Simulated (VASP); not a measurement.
# LaS (Pm-3m) in VASP: notebook, part 2 of 2

VASP 6.6.1. Earlier steps stand in the parts before.

## Step 4: Single point, PBEsol

Contents of INCAR:

```
SYSTEM = LaS
PREC = Accurate
ENCUT = 500
EDIFF = 1E-6
ISMEAR = 0
SIGMA = 0.1
LREAL = .FALSE.
LASPH = .TRUE.
NELM = 200
ALGO = Normal
ISIF = 2
LWAVE = .FALSE.
LCHARG = .FALSE.
GGA = PS
NBANDS = 16
GGA_COMPAT = .FALSE.
LMAXMIX = 6
```

Contents of KPOINTS:

```
regular mesh
0
G
  12 12 12
  0 0 0
```

Contents of POSCAR:

```
LaS
1.0
    3.2029605233      0.0000000000      0.0000000000
    0.0000000000      3.2029605233      0.0000000000
    0.0000000000      0.0000000000      3.2029605233
La S
1 1
Direct
    0.0000000000      0.0000000000      0.0000000000
    0.5000000000      0.5000000000      0.5000000000
```

Potentials or basis: VASP PAW PBE potentials, release 64 (La, S).

Command:

```sh
cat potpaw_PBE.64/La/POTCAR potpaw_PBE.64/S/POTCAR > POTCAR
mpirun -np 1 vasp_std > vasp.out
```

OUTCAR:

```text
SYSTEM = LaS
   PREC = Accurate
   ENCUT = 500
   EDIFF = 1E-6
   ISMEAR = 0
   LREAL = .FALSE.
   LASPH = .TRUE.
   NELM = 200
   ISIF = 2
   GGA = PS

 ion  position               nearest neighbor table
   1  0.000  0.000  0.000-   2 2.77   2 2.77   2 2.77   2 2.77   2 2.77   2 2.77   2 2.77   2 2.77

   2  0.500  0.500  0.500-   1 2.77   1 2.77   1 2.77   1 2.77   1 2.77   1 2.77   1 2.77   1 2.77

  LATTYP: Found a simple cubic cell.
 ALAT       =     3.2029605233

  Lattice vectors:

 A1 = (   3.2029605233,   0.0000000000,   0.0000000000)
[... 644 lines left out ...]

  FORCE on cell =-STRESS in cart. coord.  units (eV):
  Direction    XX          YY          ZZ          XY          YZ          ZX
  --------------------------------------------------------------------------------------
  -------------------------------------------------------------------------------------
  Total        9.1983453      9.1983453      9.1983453      0.0000000      0.0000000     -0.0000000
  in kB      448.5031871    448.5031871    448.5031871      0.0000000      0.0000000     -0.0000000
  external PRESSURE =     448.5031871 kB  Pullay stress =       0.0000000 kB

 VOLUME and BASIS-vectors are now :
 -----------------------------------------------------------------------------
  energy-cutoff  :      500.00
  volume of cell :       32.86
      direct lattice vectors                 reciprocal lattice vectors
     3.202960523  0.000000000  0.000000000     0.312211154  0.000000000  0.000000000
     0.000000000  3.202960523  0.000000000     0.000000000  0.312211154  0.000000000
     0.000000000  0.000000000  3.202960523     0.000000000  0.000000000  0.312211154

 POSITION                                       TOTAL-FORCE (eV/Angst)
 -----------------------------------------------------------------------------------
      0.00000      0.00000      0.00000         0.000000      0.000000      0.000000
      1.60148      1.60148      1.60148         0.000000      0.000000      0.000000
 -----------------------------------------------------------------------------------
    total drift:                               -0.000000      0.000000     -0.000000

  FREE ENERGIE OF THE ION-ELECTRON SYSTEM (eV)
  ---------------------------------------------------
  free  energy   TOTEN  =       -12.4640359825 eV

  energy  without entropy=      -12.4602108690  energy(sigma->0) =      -12.46212343
```

OSZICAR:

```text
N       E                     dE             d eps       ncg     rms          rms(c)
DAV:   1     0.114451245805E+03    0.11445E+03   -0.61027E+03  2944   0.150E+03
DAV:   2     0.516843888126E+00   -0.11393E+03   -0.98382E+02  3008   0.229E+02
DAV:   3    -0.119810505979E+02   -0.12498E+02   -0.11762E+02  4008   0.865E+01
DAV:   4    -0.125372312674E+02   -0.55618E+00   -0.54857E+00  4192   0.171E+01
DAV:   5    -0.125651212067E+02   -0.27890E-01   -0.27881E-01  3976   0.303E+00    0.919E+00
DAV:   6    -0.124960719379E+02    0.69049E-01   -0.59461E-02  4336   0.149E+00    0.559E+00
DAV:   7    -0.124636325475E+02    0.32439E-01   -0.24106E-02  3440   0.126E+00    0.340E-01
DAV:   8    -0.124637362809E+02   -0.10373E-03   -0.23467E-03  4232   0.380E-01    0.109E-01
DAV:   9    -0.124638901713E+02   -0.15389E-03   -0.63795E-04  3680   0.174E-01    0.914E-02
DAV:  10    -0.124639821575E+02   -0.91986E-04   -0.27738E-04  4464   0.113E-01    0.345E-02
DAV:  11    -0.124640301049E+02   -0.47947E-04   -0.25914E-04  3624   0.102E-01    0.113E-02
DAV:  12    -0.124640333567E+02   -0.32518E-05   -0.31144E-05  5088   0.505E-02    0.116E-02
DAV:  13    -0.124640346534E+02   -0.12967E-05   -0.44462E-06  3336   0.149E-02    0.716E-03
DAV:  14    -0.124640359737E+02   -0.13204E-05   -0.17174E-05  4016   0.261E-02    0.192E-03
DAV:  15    -0.124640359825E+02   -0.87641E-08   -0.61965E-07  1888   0.553E-03
   1 F= -.12464036E+02 E0= -.12462123E+02  d E =-.382511E-02
```

It took 30 s on 1 thread of Intel Xeon 8481C, shared host; peak memory 0.18 GiB.

Results:

```
Free energy            : -12.4640 eV
Pressure               : 44.9 GPa
Band gap on the k mesh : zero (an odd number of electrons rules out a gap without spin polarisation)
```

Caveat: the cell stands under pressure; the PAW data sets were made with another functional, which shifts forces and pressure a little; spin-orbit coupling is left out, which moves the levels of the heavy elements; an odd number of electrons without spin polarisation forces a metal; a magnetic or distorted state may lie lower.

## Step 5: Single point, PBEsol

This run uses another cell than the first one, of 18.78 Å³/atom.

Contents of INCAR:

```
SYSTEM = LaS
ALGO = Normal ; EDIFF = 1E-6
ENCUT = 500 ; GGA = PS
GGA_COMPAT = .False. ; ISIF = 2
ISMEAR = 0 ; LASPH = .True.
LCHARG = .False. ; LMAXMIX = 6
LREAL = .False. ; LWAVE = .False.
NBANDS = 16 ; NELM = 200
PREC = Accurate ; SIGMA = 0.1
```

Contents of KPOINTS:

```
k-points
0
Gamma
  12 12 12
  0 0 0
```

Contents of POSCAR:

```
LaS
1.0
    3.3489912522      0.0000000000      0.0000000000
    0.0000000000      3.3489912522      0.0000000000
    0.0000000000      0.0000000000      3.3489912522
La S
1 1
Direct
    0.0000000000      0.0000000000      0.0000000000
    0.5000000000      0.5000000000      0.5000000000
```

Command:

```sh
cat potpaw_PBE.64/La/POTCAR potpaw_PBE.64/S/POTCAR > POTCAR
mpirun -np 1 vasp_std > vasp.out
```

It took 30 s on 1 thread of Intel Xeon 8481C, shared host; peak memory 0.19 GiB.

The run converged. Its results:

| Item | Value |
| --- | --- |
| Free energy | -13.3478 eV |
| Pressure | 17.9 GPa |
| Band gap on the k mesh | zero (an odd number of electrons rules out a gap without spin polarisation) |

Levels at points of the mesh, in eV from the Fermi level:
```
           k point  band 5  band 6  band 7  band 8  band 9  band 10  band 11  band 12
(0.00, 0.00, 0.00)  -14.56   -2.37   -2.37   -2.36   -2.36    -2.36     2.19     2.19
(0.50, 0.00, 0.00)  -12.01   -6.63   -3.72   -3.72   -0.80     0.79     2.04     2.19
(0.50, 0.50, 0.00)  -14.01   -4.06   -4.06   -2.63   -0.72     1.56     1.60     1.60
(0.50, 0.50, 0.50)  -13.00   -7.08   -7.08   -7.08    2.36     2.36     2.36     2.79
```

Caveat: the cell stands under pressure; the PAW data sets were made with another functional, which shifts forces and pressure a little; spin-orbit coupling is left out, which moves the levels of the heavy elements; an odd number of electrons without spin polarisation forces a metal; a magnetic or distorted state may lie lower.

## Step 6: Relaxation of cell and atoms, PBEsol, target pressure 45 GPa, at which the enthalpy is minimised

Contents of INCAR:

```
SYSTEM = LaS
ALGO = Normal
EDIFF = 1E-7
EDIFFG = -0.004
ENCUT = 500
GGA = PS
GGA_COMPAT = .FALSE.
IBRION = 2
ISIF = 3
ISMEAR = 0
LASPH = .TRUE.
LCHARG = .FALSE.
LMAXMIX = 6
LREAL = .FALSE.
LWAVE = .FALSE.
NELM = 200
NELMIN = 4
NSW = 70
PREC = Accurate
PSTRESS = 450.0
SIGMA = 0.1
```

Contents of KPOINTS:

```
k-points
0
G
  12 12 12
  0 0 0
```

Contents of POSCAR:

```
LaS
1.0
    3.2029605233      0.0000000000      0.0000000000
    0.0000000000      3.2029605233      0.0000000000
    0.0000000000      0.0000000000      3.2029605233
La S
1 1
Direct
    0.0000000000      0.0000000000      0.0000000000
    0.5000000000      0.5000000000      0.5000000000
```

Potentials or basis: VASP PAW PBE potentials, release 64 (La, S).

Command:

```sh
cat potpaw_PBE.64/La/POTCAR potpaw_PBE.64/S/POTCAR > POTCAR
mpirun -np 1 vasp_std > vasp.out
```

It took 51 s on 1 thread of Intel Xeon (Emerald Rapids), shared host; peak memory 0.18 GiB.

The run converged. Its results:

```
Free energy                                                : -12.4584 eV
Relaxed volume                                             : 16.42 Å³/atom
Relaxed cell                                               : a = 3.202 Å, b = 3.202 Å, c = 3.202 Å, α = 90.00°, β = 90.00°, γ = 90.00°
Space group after relaxing (to 0.1 Å)                      : Pm-3m (No. 221)
Energy change on relaxing (the run minimises the enthalpy) : +2.8 meV/atom
Ionic steps                                                : 3
Pressure after relaxing                                    : 45.0 GPa
Band gap on the k mesh                                     : zero (an odd number of electrons rules out a gap without spin polarisation)
```

The path:
| step | energy change (eV) | largest force (eV/Å) | pressure (GPa) | volume (Å³) |
| --- | --- | --- | --- | --- |
| 1 | 0.0000 | 0.0000 | 44.85 | 32.86 |
| 2 | 0.0206 | 0.0000 | 45.42 | 32.79 |
| 3 | 0.0056 | 0.0000 | 45.00 | 32.84 |

Final structure:
```
La S
1.0
     3.20231    0.00000    0.00000
     0.00000    3.20231    0.00000
     0.00000    0.00000    3.20231
La S
1 1
Direct
  0.00000 0.00000 0.00000
  0.50000 0.50000 0.50000
```

Levels at points of the mesh, in eV from the Fermi level:
```
           k point  band 5  band 6  band 7  band 8  band 9  band 10  band 11  band 12
(0.00, 0.00, 0.00)  -14.97   -2.98   -2.98   -2.20   -2.20    -2.20     2.47     2.47
(0.50, 0.00, 0.00)  -11.55   -7.06   -4.09   -4.09   -1.08     0.47     2.35     2.49
(0.50, 0.50, 0.00)  -14.65   -4.00   -4.00   -2.83   -0.75     1.49     1.49     1.92
(0.50, 0.50, 0.50)  -13.28   -8.03   -8.03   -8.03    2.77     2.77     2.77     3.28
```

Caveat: the cell is relaxed towards a set pressure, so the run minimises the enthalpy, not the energy; the PAW data sets were made with another functional, which shifts forces and pressure a little; spin-orbit coupling is left out, which moves the levels of the heavy elements; an odd number of electrons without spin polarisation forces a metal; a magnetic or distorted state may lie lower.

## Step 7: Summary

| task | cell | gap on the mesh (eV) | pressure (GPa) |
| --- | --- | --- | --- |
| single point | a = 3.203 Å, 2 atoms | none | 44.9 |
| single point | a = 3.520 Å, 2 atoms | none | -0.1 |
| single point | a = 3.349 Å, 2 atoms | none | 17.9 |
| relaxation of cell and atoms | relaxed to 45 GPa from a = 3.203 Å, 2 atoms | none | 45.0 |

Alike in all rows: level PBEsol; potentials or basis VASP PAW PBE potentials, release 64 (La, S); no spin polarisation; k mesh 12 × 12 × 12; cutoff (eV) 500; smearing gaussian 0.1 eV.

Caveats: the PAW data sets were made with another functional, which shifts forces and pressure a little; spin-orbit coupling is left out, which moves the levels of the heavy elements; an odd number of electrons without spin polarisation forces a metal; a magnetic or distorted state may lie lower; the cell stands under pressure (at least some runs); the cell is relaxed towards a set pressure, so the run minimises the enthalpy, not the energy (at least some runs).

Absolute energies hang on the potentials; compare differences alone.
